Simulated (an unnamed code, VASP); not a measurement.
# Cross-check of Ge19H15 (Ge wire along [111], 38 atoms a period, H-terminated) between VASP and the unnamed code, part 2 of 2

One calculation is typed for both programs; each brings its own data sets. How far apart do they land? Of the first pair: The structure shown is the start of the unnamed-code relaxation below; VASP solves that cell, so the two are compared at the walk's first step.

VASP 6.6.1 and the unnamed code.

So far: The starting structure; the unnamed code: relaxation, PBE.

## 3. VASP: single point, PBE, start cell, pair 1

Level of this step: PBE; plane waves and PAW (Ge_d, H) (VASP).

The same cell, functional, mesh and smearing now go to VASP, with its own data sets.

Lines of VASP's logs that name or quote its potential files are left out.

INCAR reads:

```
SYSTEM = Ge19H15
PREC = Accurate
ENCUT = 410
EDIFF = 1E-06
NELM = 120
ISMEAR = -1
SIGMA = 0.05
LREAL = Auto
ALGO = Normal
GGA = PE
NBANDS = 328
LORBIT = 11
LWAVE = .FALSE.
LCHARG = .FALSE.
ISIF = 2
LASPH = .TRUE.
GGA_COMPAT = .FALSE.
EFERMI = MIDGAP
KPAR = 4
```

POSCAR reads:

```
Ge19H15
1.0
   17.4930000000      0.0000000000      0.0000000000
    0.0000000000     19.1480000000      0.0000000000
    0.0000000000      0.0000000000      9.6575824304
Ge H
38 30
Direct
    0.2702862288      0.4989717464      0.0013447242
    0.3861064426      0.6822446470      0.0013453973
    0.5000000000      0.4999898162      0.9997536204
    0.6138935574      0.6822446470      0.0013453973
    0.2702862288      0.5010076248      0.2486552718
    0.3861064426      0.3177347243      0.2486545988
    0.3841780141      0.6812263944      0.2486566697
    0.5000000000      0.4999895550      0.2502463756
    0.6138935574      0.3177347243      0.2486545988
    0.6158219859      0.6812263944      0.2486566697
    0.7297137712      0.5010076248      0.2486552718
    0.2697684788      0.6214262064      0.3344033585
    0.3842877151      0.4389565490      0.3335025120
    0.5000000000      0.6220550449      0.3335045828
    0.5000000000      0.2571142156      0.3343976635
    0.6157122849      0.4389565490      0.3335025120
    0.7302315212      0.6214262064      0.3344033585
    0.2700610530      0.6212721433      0.5809934360
    0.3844939119      0.4390656988      0.5831332054
    0.5000000000      0.6218378943      0.5831357941
    0.5000000000      0.2574244569      0.5809887764
    0.6155060881      0.4390656988      0.5831332054
    0.7299389470      0.6212721433      0.5809934360
    0.2700610530      0.3787072279      0.6690065600
    0.3844939119      0.5609136724      0.6668667906
    0.5000000000      0.3781414769      0.6668642019
    0.5000000000      0.7425549144      0.6690112196
    0.6155060881      0.5609136724      0.6668667906
    0.7299389470      0.3787072279      0.6690065600
    0.2697684788      0.3785531648      0.9155966375
    0.3842877151      0.5610228222      0.9164974840
    0.5000000000      0.3779243263      0.9164954132
    0.5000000000      0.7428651556      0.9156023325
    0.6157122849      0.5610228222      0.9164974840
    0.7302315212      0.3785531648      0.9155966375
    0.3841780141      0.3187529768      0.0013433263
    0.6158219859      0.3187529768      0.0013433263
    0.7297137712      0.4989717464      0.0013447242
    0.1972769108      0.6596571966      0.2814598808
    0.5000000000      0.1806458638      0.2814499405
    0.8027230892      0.6596571966      0.2814598808
    0.1977615046      0.4622082724      0.3001669435
    0.3130611102      0.2797592960      0.3001688073
    0.3847003373      0.7580058231      0.3001719137
    0.6152996627      0.7580058231      0.3001719137
    0.6869388898      0.2797592960      0.3001688073
    0.8022384954      0.4622082724      0.3001669435
    0.1972023667      0.4154773867      0.6158346608
    0.2684892814      0.3026778776      0.6158324863
    0.4287133139      0.7818121997      0.6158342983
    0.5712866861      0.7818121997      0.6158342983
    0.7315107186      0.3026778776      0.6158324863
    0.8027976333      0.4154773867      0.6158346608
    0.1972023667      0.5845019845      0.6341653352
    0.2684892814      0.6973014936      0.6341675097
    0.4287133139      0.2181671715      0.6341656977
    0.5712866861      0.2181671715      0.6341656977
    0.7315107186      0.6973014936      0.6341675097
    0.8027976333      0.5845019845      0.6341653352
    0.1977615046      0.5377710988      0.9498330525
    0.3130611102      0.7202200752      0.9498311887
    0.3847003373      0.2419735481      0.9498280823
    0.6152996627      0.2419735481      0.9498280823
    0.6869388898      0.7202200752      0.9498311887
    0.8022384954      0.5377710988      0.9498330525
    0.1972769108      0.3403221746      0.9685401152
    0.5000000000      0.8193335074      0.9685500556
    0.8027230892      0.3403221746      0.9685401152
```

KPOINTS reads:

```
Automatic mesh
0
Gamma
1 1 7
0 0 0
```

PAW data sets: Ge_d and H (PBE family, release 64).

Run with:

```bash
$ mpirun -np 8 vasp_std
```

Numbers of over 12 decimals in the logs are rounded to 6 here.

What it wrote:

```text
[banner, memory and clock lines left out]
running    8 mpi-ranks, on    1 nodes
[...]
|                                                                             |
|           W    W    AA    RRRRR   N    N  II  N    N   GGGG   !!!           |
|           W    W   A  A   R    R  NN   N  II  NN   N  G    G  !!!           |
|           W    W  A    A  R    R  N N  N  II  N N  N  G       !!!           |
|           W WW W  AAAAAA  RRRRR   N  N N  II  N  N N  G  GGG   !            |
|           WW  WW  A    A  R   R   N   NN  II  N   NN  G    G                |
|           W    W  A    A  R    R  N    N  II  N    N   GGGG   !!!           |
|                                                                             |
|     For optimal performance we recommend to set                             |
|       NCORE = 2 up to number-of-cores-per-socket                            |
|     NCORE specifies how many cores store one orbital (NPAR=cpu/NCORE).      |
|     This setting can greatly improve the performance of VASP for DFT.       |
|     The default, NCORE=1 might be grossly inefficient on modern             |
|     multi-core architectures or massively parallel machines. Do your        |
|     Unfortunately you need to use the default for GW and RPA                |
|     calculations (for HF NCORE is supported but not extensively tested      |
|     yet).                                                                   |
|                                                                             |

 LDA part: xc-table for (Slater+PW92), standard interpolation
 POSCAR, INCAR and KPOINTS ok, starting setup
[...]
entering main loop
       N       E                     dE             d eps       ncg     rms          rms(c)
DAV:   1     0.630176020409E+04    0.63018E+04   -0.24037E+05  2784   0.234E+03
DAV:   2     0.917045886100E+03   -0.53847E+04   -0.52471E+04  3456   0.558E+02
DAV:   3    -0.173419748078E+03   -0.10905E+04   -0.10602E+04  3664   0.223E+02
DAV:   4    -0.270909463896E+03   -0.97490E+02   -0.96720E+02  2952   0.736E+01
[...]
DAV:  24    -0.265987380836E+03   -0.43907E-05   -0.33011E-07  1848   0.387E-03    0.568E-04
DAV:  25    -0.265987385903E+03   -0.50665E-05   -0.55416E-07  1744   0.641E-03    0.310E-04
DAV:  26    -0.265987386121E+03   -0.21853E-06   -0.21063E-07  1784   0.184E-03
   1 F= -.26598739E+03 E0= -.26598739E+03  d E =-.290342E-09
```

OUTCAR, selected parts (step 3):

```text
 POSITION                                       TOTAL-FORCE (eV/Angst)
 -----------------------------------------------------------------------------------
      4.72812      9.55431      0.01299        -0.014531      0.004777     -0.418344
      6.75416     13.06362      0.01299        -0.013935      0.009155     -0.419691
      8.74650      9.57381      9.65520        -0.000000     -0.000529     -0.325122
     10.73884     13.06362      0.01299         0.013935      0.009155     -0.419691
      4.72812      9.59329      2.40141        -0.014531     -0.004777      0.418344
      6.75416      6.08398      2.40140        -0.013935     -0.009155      0.419691
      6.72043     13.04412      2.40142        -0.001488      0.014350      0.418445
      8.74650      9.57380      2.41678        -0.000000      0.000529      0.325122
     10.73884      6.08398      2.40140         0.013935     -0.009155      0.419691
     10.77257     13.04412      2.40142         0.001488      0.014350      0.418445
     12.76488      9.59329      2.40141         0.014531     -0.004777      0.418344
      4.71906     11.89907      3.22953        -0.001719      0.000812     -0.430744
      6.72235      8.40514      3.22083         0.001433      0.000779     -0.338294
      8.74650     11.91111      3.22085        -0.000000     -0.001910     -0.338558
[...]
-----------------------------------------------------------------------------------
    total drift:                                0.000000      0.000074     -0.000015

  FREE ENERGIE OF THE ION-ELECTRON SYSTEM (eV)
  ---------------------------------------------------
  free  energy   TOTEN  =      -265.9873861211 eV

  energy  without entropy=     -265.9873861208  energy(sigma->0) =     -265.98738612

[... 2 further parts left out ...]
```

## 4. Side by side

Known differences besides the potentials themselves: the cutoff is 420 eV in the unnamed code and 410 eV in VASP (PREC = Accurate, projectors in real space). Total energies have different zeros and are not compared.

Forces on 10 of the 68 atoms, those with the largest forces and the largest differences (eV/Å; atoms numbered as in POSCAR):

| atom | unnamed code x, y, z | VASP x, y, z |
| --- | --- | --- |
| Ge15 | 0.000, 0.014, -0.430 | 0.000, -0.002, -0.431 |
| Ge18 | -0.017, 0.010, 0.443 | -0.034, 0.019, 0.450 |
| Ge21 | 0.000, -0.020, 0.443 | 0.000, -0.040, 0.451 |
| Ge23 | 0.017, 0.010, 0.443 | 0.034, 0.019, 0.450 |
| Ge24 | -0.017, -0.010, -0.443 | -0.034, -0.019, -0.450 |
| Ge27 | 0.000, 0.020, -0.443 | 0.000, 0.040, -0.451 |
| Ge29 | 0.017, -0.010, -0.443 | 0.034, -0.019, -0.450 |
| H50 | -0.037, 0.015, -0.069 | -0.019, 0.004, -0.062 |
| H51 | 0.037, 0.015, -0.069 | 0.019, 0.004, -0.062 |
| H56 | -0.037, -0.015, 0.069 | -0.019, -0.004, 0.062 |

The forces differ by 10 meV/Å r.m.s., which is 5.8 % of the r.m.s. force of 0.174 eV/Å (both taken over all components).

## 5. The unnamed code: relaxation, PBE

This run makes the geometry at which the two programs are then compared.

The structure compared here is the end of the unnamed-code relaxation.

This is the run of step 2 again, met here at its other cell.

## 6. VASP: single point, PBE, relaxed atoms in a fixed cell, pair 2

The same cell, functional, mesh and smearing now go to VASP, with its own data sets.

Changes to INCAR since step 3:

```diff
@@ -2,3 +2,3 @@
 PREC = Accurate
-ENCUT = 410
+ENCUT = 500
 EDIFF = 1E-06
```

POSCAR reads:

```
Ge19H15
1.0
   17.4930000000      0.0000000000      0.0000000000
    0.0000000000     19.1480000000      0.0000000000
    0.0000000000      0.0000000000      9.6575824304
Ge H
38 30
Direct
    0.2686632466      0.4988178152      0.9985777486
    0.3854410361      0.6836065019      0.9985776361
    0.5000000000      0.4999897346      0.9984809342
    0.6145589639      0.6836065019      0.9985776361
    0.2686632466      0.5011615467      0.2514222514
    0.3854410361      0.3163728600      0.2514223639
    0.3832201343      0.6824340551      0.2514228295
    0.5000000000      0.4999896273      0.2515190658
    0.6145589639      0.3163728600      0.2514223639
    0.6167798657      0.6824340551      0.2514228295
    0.7313367534      0.5011615467      0.2514222514
    0.2681467528      0.6222816268      0.3344414509
    0.3838718060      0.4387367886      0.3310770379
    0.5000000000      0.6224940676      0.3310784597
    0.5000000000      0.2554027074      0.3344377307
    0.6161281940      0.4387367886      0.3310770379
    0.7318532472      0.6222816268      0.3344414509
    0.2681626142      0.6222733867      0.5868859817
    0.3839827331      0.4387959430      0.5844168836
    0.5000000000      0.6223774008      0.5844188540
    0.5000000000      0.2554214040      0.5868831158
    0.6160172669      0.4387959430      0.5844168836
    0.7318373858      0.6222733867      0.5868859817
    0.2681626142      0.3777059752      0.6631140183
    0.3839827331      0.5611834189      0.6655831164
    0.5000000000      0.3776019611      0.6655811460
    0.5000000000      0.7445579579      0.6631168842
    0.6160172669      0.5611834189      0.6655831164
    0.7318373858      0.3777059752      0.6631140183
    0.2681467528      0.3776977351      0.9155585491
    0.3838718060      0.5612425733      0.9189229621
    0.5000000000      0.3774852943      0.9189215403
    0.5000000000      0.7445766545      0.9155622693
    0.6161281940      0.5612425733      0.9189229621
    0.7318532472      0.3776977351      0.9155585491
    0.3832201343      0.3175453068      0.9985771705
    0.6167798657      0.3175453068      0.9985771705
    0.7313367534      0.4988178152      0.9985777486
    0.1965870357      0.6600197279      0.2749927790
    0.5000000000      0.1799183730      0.2749838372
    0.8034129643      0.6600197279      0.2749927790
    0.1971647392      0.4626838320      0.3092469909
    0.3132129041      0.2790502721      0.3092501549
    0.3839520531      0.7582404561      0.3092520071
    0.6160479469      0.7582404561      0.3092520071
    0.6867870959      0.2790502721      0.3092501549
    0.8028352608      0.4626838320      0.3092469909
    0.1965380676      0.4152213665      0.6055331490
    0.2679159377      0.3022801857      0.6055321503
    0.4286234263      0.7824651241      0.6055304868
    0.5713765737      0.7824651241      0.6055304868
    0.7320840623      0.3022801857      0.6055321503
    0.8034619324      0.4152213665      0.6055331490
    0.1965380676      0.5847579955      0.6444668510
    0.2679159377      0.6976991762      0.6444678497
    0.4286234263      0.2175142378      0.6444695132
    0.5713765737      0.2175142378      0.6444695132
    0.7320840623      0.6976991762      0.6444678497
    0.8034619324      0.5847579955      0.6444668510
    0.1971647392      0.5372955299      0.9407530091
    0.3132129041      0.7209290898      0.9407498451
    0.3839520531      0.2417389058      0.9407479929
    0.6160479469      0.2417389058      0.9407479929
    0.6867870959      0.7209290898      0.9407498451
    0.8028352608      0.5372955299      0.9407530091
    0.1965870357      0.3399596340      0.9750072210
    0.5000000000      0.8200609890      0.9750161628
    0.8034129643      0.3399596340      0.9750072210
```

KPOINTS is that of step 3.

Run with:

```bash
$ mpirun -np 8 vasp_std
```

What it wrote:

```text
[banner, memory and clock lines left out]
running    8 mpi-ranks, on    1 nodes
[...]
[... a notice as in an earlier step ...]

 LDA part: xc-table for (Slater+PW92), standard interpolation
 POSCAR, INCAR and KPOINTS ok, starting setup
[...]
entering main loop
       N       E                     dE             d eps       ncg     rms          rms(c)
DAV:   1     0.672241204160E+04    0.67224E+04   -0.25782E+05  2776   0.257E+03
DAV:   2     0.107656184503E+04   -0.56459E+04   -0.55035E+04  3416   0.620E+02
DAV:   3    -0.150761520319E+03   -0.12273E+04   -0.11899E+04  3632   0.238E+02
DAV:   4    -0.270200650005E+03   -0.11944E+03   -0.11841E+03  2992   0.799E+01
[...]
DAV:  26    -0.266317845054E+03   -0.64750E-05   -0.37443E-07  1768   0.879E-03    0.543E-04
DAV:  27    -0.266317847553E+03   -0.24984E-05   -0.30008E-07  1672   0.122E-02    0.223E-04
DAV:  28    -0.266317847726E+03   -0.17350E-06   -0.11764E-07  1816   0.305E-03
   1 F= -.26631785E+03 E0= -.26631785E+03  d E =-.133118E-08
```

From OUTCAR (step 6):

```text
 POSITION                                       TOTAL-FORCE (eV/Angst)
 -----------------------------------------------------------------------------------
      4.69973      9.55136      9.64385        -0.021548      0.012048     -0.003056
      6.74252     13.08970      9.64385        -0.020917      0.012750     -0.003542
      8.74650      9.57380      9.64291        -0.000000      0.000173      0.004235
     10.75048     13.08970      9.64385         0.020917      0.012750     -0.003542
      4.69973      9.59624      2.42813        -0.021548     -0.012048      0.003056
      6.74252      6.05791      2.42813        -0.020917     -0.012750      0.003542
      6.70367     13.06725      2.42814        -0.000980      0.024554      0.001863
      8.74650      9.57380      2.42907        -0.000000     -0.000173     -0.004235
     10.75048      6.05791      2.42813         0.020917     -0.012750      0.003542
     10.78933     13.06725      2.42814         0.000980      0.024554      0.001863
     12.79327      9.59624      2.42813         0.021548     -0.012048      0.003056
      4.69069     11.91545      3.22990        -0.021297      0.011798     -0.006269
      6.71507      8.40093      3.19740         0.003078      0.001669      0.001792
      8.74650     11.91952      3.19742        -0.000000     -0.003510      0.001602
[...]
-----------------------------------------------------------------------------------
    total drift:                                0.000000      0.000014      0.000001

  FREE ENERGIE OF THE ION-ELECTRON SYSTEM (eV)
  ---------------------------------------------------
  free  energy   TOTEN  =      -266.3178477263 eV

  energy  without entropy=     -266.3178477250  energy(sigma->0) =     -266.31784773

[... 1 part as in an earlier step ...]

[... 1 further part left out ...]
```

## 7. Comparison

What differs besides the data sets and the points named for the pairs above, as far as they apply: the cutoff is 420 eV in the unnamed code and 500 eV in VASP (PREC = Accurate, projectors in real space). Total energies have different zeros and are not compared.

Both answers:

| quantity | unnamed code | VASP | difference |
| --- | --- | --- | --- |
| pressure (GPa) | 0.24 | 0.16 | +0.08 |
| gap on the k mesh (eV) | 2.047 | 2.052 | -0.005 |

The largest component of a force difference here is 25 meV/Å. A gap on the mesh is an upper bound, since the band edges may lie between its points.

## 8. What came out

```json
{
 "r.m.s. force difference (single point, PBE, start cell, pair 1)": "10 meV/Å",
 "r.m.s. force difference (single point, PBE, relaxed atoms in a fixed cell, pair 2)": "13 meV/Å"
}
```

In words: The r.m.s. force difference is 13 meV/Å (single point, PBE, relaxed atoms in a fixed cell, pair 2), beyond the 12 meV/Å picked in this series as the mark of a large difference. What causes the difference of the single point, PBE, relaxed atoms in a fixed cell, pair 2 pair stays open here. Such differences can come from data sets, numerical settings and the points named under the comparisons, not from the functional's error against experiment.

[Lines on the potential files, build, host, timing and source positions are cut from VASP's logs without a mark.]

[Logs are printed without paths, hosts, clocks, repeated set-up lines and the standing remarks that a program may print on its own settings, such as how far it seeks lower states.]

[Hosts, paths, dates, database ids (printed as entryN), source tags and the programs' standing remarks are cut or masked in the printed files.]

[VASP runs that did not converge can be left out without a line of their own.]
